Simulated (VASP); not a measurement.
Data:

```cif
data_AsB
_chemical_formula_sum 'B1 As1'
_space_group_name_H-M_alt 'P 1'
_space_group_IT_number 1
_cell_length_a 3.37828
_cell_length_b 3.37828
_cell_length_c 3.37828
_cell_angle_alpha 60.000
_cell_angle_beta 60.000
_cell_angle_gamma 60.000
loop_
_space_group_symop_operation_xyz
  'x, y, z'
loop_
_atom_site_label
_atom_site_type_symbol
_atom_site_fract_x
_atom_site_fract_y
_atom_site_fract_z
_atom_site_occupancy
B1 B 0.00000 0.00000 0.00000 1
As1 As 0.25000 0.25000 0.25000 1
```

Level of theory: PBEsol GGA, VASP's PBE PAW potentials (set 64) (plane waves; VASP). Numerical set-up: 600 eV cut-off, 10×10×10 Γ-centred mesh, Gaussian smearing of 0.050 eV, potentials B As.

Each relaxation starts from this cell; other phases were not tried.

**Question.** The cell is relaxed at 2 GPa. What happens?

**Answer.** The volume per atom goes from 13.63 to 13.44 Å³ (-1.4 %), and the conventional cubic cell (the cell above is the primitive one) becomes a = b = c = 4.756 Å, α = β = γ = 90.00°, space group F-43m. The gap on the mesh goes from 1.08 to 1.06 eV.

**Question.** The cell is relaxed at 10 GPa. What happens?

**Answer.** The volume per atom goes from 13.63 to 12.81 Å³ (-6.0 %), and the conventional cubic cell becomes a = 4.680 Å, b = 4.680 Å, c = 4.680 Å, α = 90.00°, β = 90.00°, γ = 90.00°, space group F-43m. The gap on the mesh goes from 1.08 to 1.01 eV.

Failed runs are left out, and for metals the shear rows, which the mesh's noise covers.

The compound is BAs in the zinc blende structure.
